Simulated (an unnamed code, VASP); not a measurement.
# Cross-check of TiSeS (1T-TiSSe monolayer) between VASP and the unnamed code, part 2 of 2

One calculation is typed for both programs; each brings its own data sets. How far apart do they land? Of the first pair: The structure shown is the start of the unnamed-code relaxation below; VASP solves that cell, so the two are compared at the walk's first step.

VASP 6.6.1 and the unnamed code.

So far: The starting structure; the unnamed code: relaxation, PBE with D3(BJ); VASP: single point, PBE with D3(BJ), start cell, pair 1.

### 3. VASP: single point, PBE with D3(BJ), start cell, pair 1 (continued)

Level of this step: PBE with D3(BJ), no spin polarisation; plane waves and PAW (Se, Ti_sv, S) (VASP).

Numbers of over 12 decimals in the logs are rounded to 6 here.

Parts of OUTCAR (step 3):

```text
ion  position               nearest neighbor table
   1  0.667  0.333  0.457-   2 2.66   2 2.66   2 2.66
   2  0.000  0.000  0.503-   3 2.51   3 2.51   3 2.51   1 2.66   1 2.66   1 2.66
   3  0.333  0.667  0.543-   2 2.51   2 2.51   2 2.51

  LATTYP: Found a hexagonal cell.
 ALAT       =     3.4750000000
 C/A-ratio  =    10.8071398561

 Subroutine GETGRP returns: Found  6 space group operations
 (whereof  6 operations were pure point group operations)

The static configuration has the point symmetry C_3v.

 Found     19 irreducible k-points:

   k-points           NKPTS =     19   k-points in BZ     NKDIM =     19   number of bands    NBANDS=     18

   dimension x,y,z NGX =    24 NGY =   24 NGZ =  250
   dimension x,y,z NGXF=    48 NGYF=   48 NGZF=  500

   ENCUT  =  400.0 eV  29.40 Ry    5.42 a.u.   5.67  5.67 61.24*2*pi/ulx,y,z

   NELECT =      24.0000    total number of electrons

 k-points in reciprocal lattice and weights: Automatic mesh
   0.00000000  0.00000000  0.00000000       0.007
   0.08333333  0.00000000  0.00000000       0.042
   0.16666667  0.00000000  0.00000000       0.042
   0.25000000  0.00000000  0.00000000       0.042
   0.33333333  0.00000000  0.00000000       0.042
   0.41666667  0.00000000  0.00000000       0.042
   0.50000000  0.00000000  0.00000000       0.021
   0.08333333  0.08333333  0.00000000       0.042
   0.16666667  0.08333333  0.00000000       0.083
[...]
0.33333333  0.25000000  0.00000000       0.083
   0.33333333  0.33333333  0.00000000       0.014

 dipolmoment           0.000000      0.000000      0.019741 electrons x Angstroem

 average (electrostatic) potential at core
       1 -61.7932       2 -85.7697       3 -95.0645

 E-fermi :  -3.8856

 k-point     1 :       0.0000    0.0000    0.0000
  band No.  band energies     occupation
    ...
      6     -16.3778      2.00000
      7      -8.2713      2.00000
      8      -5.8677      2.00000
      9      -5.8677      2.00000
     10      -5.5844      2.00000
     11      -3.3734      0.00007
     12      -3.3734      0.00007
     13      -3.3228      0.00003
     14      -3.3228      0.00003
     15      -3.1561      0.00000
    ...

 k-point     2 :       0.0833    0.0000    0.0000
  band No.  band energies     occupation
    ...
      7      -8.1815      2.00000
      8      -6.2420      2.00000
      9      -5.8570      2.00000
     10      -5.3107      2.00000
     11      -4.1528      1.99049
     12      -3.8173      0.40663
     13      -3.2722      0.00001
     14      -2.9149      0.00000
     15      -2.8449      0.00000
     16      -1.0871      0.00000
    ...

 k-point     3 :       0.1667    0.0000    0.0000
  band No.  band energies     occupation
    ...
      8      -6.7429      2.00000
      9      -5.8444      2.00000
     10      -5.3576      2.00000
     11      -5.0511      2.00000
     12      -4.2299      1.99796
     13      -3.3866      0.00009
     14      -2.6247      0.00000
     15      -2.6110      0.00000
     16      -1.4617      0.00000
     17      -0.9347      0.00000
    ...

 Edisp (eV)   -0.82738

  Total      -2.87319    -2.87319    -4.87841     0.00000     0.00000     0.00000
  in kB     -11.72112   -11.72111   -19.90139     0.00000     0.00000     0.00000
  external pressure =      -14.45 kB  Pullay stress =        0.00 kB

  energy-cutoff  :      400.00
  volume of cell :      392.74
      direct lattice vectors                 reciprocal lattice vectors
     3.475000000  0.000000000  0.000000000     0.287769784  0.166143978  0.000000000
    -1.737500000  3.009438000  0.000000000     0.000000000  0.332287955  0.000000000
     0.000000000  0.000000000 37.554811000     0.000000000  0.000000000  0.026627747

 POSITION                                       TOTAL-FORCE (eV/Angst)
 -----------------------------------------------------------------------------------
      1.73750      1.00315     17.15000         0.000000     -0.000000      1.307237
      0.00000      0.00000     18.89654         0.000000     -0.000000      0.358536
     -0.00000      2.00629     20.40481        -0.000000      0.000000     -1.665773
 -----------------------------------------------------------------------------------
    total drift:                               -0.000000      0.000000     -0.000454

  FREE ENERGIE OF THE ION-ELECTRON SYSTEM (eV)
  ---------------------------------------------------
  free  energy   TOTEN  =       -19.7134236872 eV

  energy  without entropy=      -19.7053542436  energy(sigma->0) =      -19.70938897

 vacuum level on the upper side and lower side of the slab         1.833         1.491

 total charge
# of ion       s       p       d       tot
------------------------------------------
    1        1.480   2.288   0.028   3.796
    2        2.167   6.138   1.747  10.053
    3        1.357   2.324   0.000   3.681
--------------------------------------------------
tot          5.004  10.750   1.776  17.530

[... 3 further parts left out ...]
```

### 4. Differences

Known differences besides the potentials themselves: the unnamed code cuts the interaction across the vacuum, VASP repeats the sheet with a dipole correction (LDIPOL); the data sets hold 34 valence electrons in the unnamed code (on its PAW soft_1 files) and 24 in VASP; the cutoff is 420 eV in the unnamed code and 400 eV in VASP. Total energies have different zeros and are not compared.

Forces (eV/Å; atoms numbered as in POSCAR):

| atom | unnamed code x, y, z | VASP x, y, z |
| --- | --- | --- |
| Se1 | 0.000, 0.000, 1.324 | 0.000, 0.000, 1.307 |
| Ti2 | 0.000, 0.000, 0.357 | 0.000, 0.000, 0.359 |
| S3 | 0.000, 0.000, -1.681 | 0.000, 0.000, -1.666 |

The forces differ by 7.6 meV/Å r.m.s., which is 1.1 % of the r.m.s. force of 0.716 eV/Å (both taken over all components). Where the cell holds vacuum, a pressure given here is an average over it and none of the material.

### 5. The unnamed code: relaxation, PBE with D3(BJ)

This run makes the geometry at which the two programs are then compared.

The structure compared here is the end of the unnamed-code relaxation.

This is the run of step 2 again, met here at its other cell.

### 6. VASP: single point, PBE with D3(BJ), relaxed cell, pair 2

The same cell, functional, mesh and smearing now go to VASP, with its own data sets.

INCAR reads:

```
SYSTEM = TiSeS
PREC = Accurate
ENCUT = 400
EDIFF = 1E-06
NELM = 120
ISMEAR = -1
SIGMA = 0.05
LREAL = .FALSE.
ALGO = Normal
GGA = PE
IVDW = 12
NBANDS = 18
LASPH = .TRUE.
LORBIT = 11
LWAVE = .FALSE.
LCHARG = .FALSE.
ISIF = 2
LDIPOL = .TRUE.
IDIPOL = 3
DIPOL = 0.5 0.5 0.501
LVHAR = .TRUE.
GGA_COMPAT = .FALSE.
NELMDL = -8
```

POSCAR reads:

```
TiSeS
1.0
    3.4283575516      0.0000000000      0.0000000000
   -1.7141787758      2.9690447329      0.0000000000
    0.0000000000      0.0000000000     37.5548114519
Se Ti S
1 1 1
Direct
    0.6666666667      0.3333333333      0.4600280975
    0.0000000000      0.0000000000      0.5035570933
    0.3333333333      0.6666666667      0.5395870079
```

KPOINTS reads:

```
Automatic mesh
0
Gamma
12 12 1
0 0 0
```

PAW data sets: Se, Ti_sv and S (PBE family, release 64).

The run is started by

```bash
> mpirun -np 1 vasp_std
```

What it wrote:

```text
[... set-up lines as in an earlier step ...]
 entering main loop
       N       E                     dE             d eps       ncg     rms          rms(c)
DAV:   1     0.162956807410E+03    0.16296E+03   -0.93901E+03   844   0.797E+02
DAV:   2     0.412374569341E+01   -0.15883E+03   -0.15172E+03   922   0.219E+02
DAV:   3    -0.213989242354E+02   -0.25523E+02   -0.25450E+02  1252   0.815E+01
DAV:   4    -0.223540216752E+02   -0.95510E+00   -0.95300E+00   942   0.157E+01
[...]
DAV:  28    -0.190872459957E+02   -0.15549E-05   -0.66559E-08   550   0.122E-03    0.616E-04
DAV:  29    -0.190872470012E+02   -0.10055E-05   -0.20459E-08   506   0.583E-04    0.284E-04
DAV:  30    -0.190872474868E+02   -0.48564E-06   -0.10869E-08   466   0.411E-04
   1 F= -.19962801E+02 E0= -.19959314E+02  d E =-.697465E-02
```

Parts of OUTCAR (step 6):

```text
 Edisp (eV)   -0.87555

  Total      -0.05102    -0.05102    -0.03107     0.00000    -0.00000     0.00000
  in kB      -0.21384    -0.21384    -0.13024     0.00000    -0.00000     0.00000
  external pressure =       -0.19 kB  Pullay stress =        0.00 kB

 POSITION                                       TOTAL-FORCE (eV/Angst)
 -----------------------------------------------------------------------------------
      1.71418      0.98968     17.27627         0.000000      0.000000     -0.022698
      0.00000      0.00000     18.91099        -0.000000     -0.000000      0.001368
     -0.00000      1.97936     20.26409         0.000000     -0.000000      0.021330
 -----------------------------------------------------------------------------------
    total drift:                                0.000000      0.000000     -0.001195

  FREE ENERGIE OF THE ION-ELECTRON SYSTEM (eV)
  ---------------------------------------------------
  free  energy   TOTEN  =       -19.9628010182 eV

  energy  without entropy=      -19.9558263682  energy(sigma->0) =      -19.95931369

[... 1 part as in an earlier step ...]

[... 2 further parts left out ...]
[key lines of the parts left out:]
E-fermi :  -3.7450
```

### 7. Differences

What differs besides the data sets and the points named for the pairs above, as far as they apply: the data sets hold 34 valence electrons in the unnamed code (on its PAW soft_1 files) and 24 in VASP. Total energies have different zeros and are not compared.

The largest component of a force difference here is 23 meV/Å. Where the cell holds vacuum, a pressure given here is an average over it and none of the material.

### 8. Summary of results

```
r.m.s. force difference (single point, PBE with D3(BJ), start cell, pair 1)   : 1.1 % of the r.m.s. force
r.m.s. force difference (single point, PBE with D3(BJ), relaxed cell, pair 2) : 10 meV/Å
```

In words: The r.m.s. force difference is 10 meV/Å (single point, PBE with D3(BJ), relaxed cell, pair 2), within the 12 meV/Å picked in this series as the mark of a large difference. The data sets hold unlike numbers of valence electrons (34 in the unnamed code and 24 in VASP), so part of the differences may come from the potentials. Such differences can come from data sets, numerical settings and the points named under the comparisons, not from the functional's error against experiment.

[Lines on the potential files, build, host, timing and source positions are cut from VASP's logs without a mark.]

[Logs are printed without paths, hosts, clocks, repeated set-up lines and the standing remarks that a program may print on its own settings, such as how far it seeks lower states.]

[Hosts, paths, dates, database ids (printed as entryN), source tags and the programs' standing remarks are cut or masked in the printed files.]

[VASP runs that did not converge can be left out without a line of their own.]
